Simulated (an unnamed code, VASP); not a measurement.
One calculation of ZnP, two programs

```
Zn P
1.0
     3.41939    0.00000    0.00000
     0.00000    3.41939    0.00000
     0.00000    0.00000    3.41939
Zn P
1 1
Direct
  0.00000 0.00000 0.00000
  0.50000 0.50000 0.50000
```

The cell was built by a generator and needn't be a form met in nature.

Alike in both runs: task band structure; functional PBE; k mesh 8 × 8 × 8; occupations fermi-dirac, width 0.05 eV; no spin polarisation.

|  | VASP | unnamed code |
| --- | --- | --- |
| version | VASP 6.6.1 | unnamed code |
| potentials or method | VASP PAW PBE potentials, release 64 (Zn, P) | unnamed-code PAW |
| plane-wave cutoff (eV) | 520 | 420 |
| valence electrons in the cell | 17 | 17 |

```tsv
	VASP	unnamed code	unnamed code less VASP
gap on the k mesh at the Fermi level (eV)	none	none	-
pressure (GPa)	-11.8	-11.8	+0.01
```

A gap of «none» marks a metal or a gap that the smearing closes.

How long it took:

- unnamed code: 1.2 s of wall time on 2 threads of an Arm Neoverse V2, started by `dft run input.yaml --threads 2 --pin off --max-ram 5632MiB --backend cpu --events-out ev --progress --plain --runs-dir out`.

Each run was timed once on a shared host, so it is rough. A run may also have computed things that aren't shown. The unnamed code was a development build.
